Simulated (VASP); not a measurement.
```
Y
1.0
    1.80096    -3.16686     0.00000
    1.80096     3.16686     0.00000
    0.00000     0.00000     5.64381
Y
2
Direct
  0.33333   0.66667   0.25000
  0.66667   0.33333   0.75000
```

Calculation: PBE GGA, VASP's PBE PAW potentials (set 64) (plane waves; VASP). Settings: 480 eV cut-off, 10×10×6 Γ-centred mesh, first-order Methfessel-Paxton smearing of 0.10 eV, potentials Y_sv.

Q: Give the stress tensor in GPa (positive for a compressed cell).

A: 
```
1.35  0.00  0.00
0.00  0.37  0.00
0.00  0.00  0.34
```
The pressure is its mean diagonal, 0.69 GPa.

The compound is Y in the hcp structure. This cell was strained or had an atom moved on purpose.
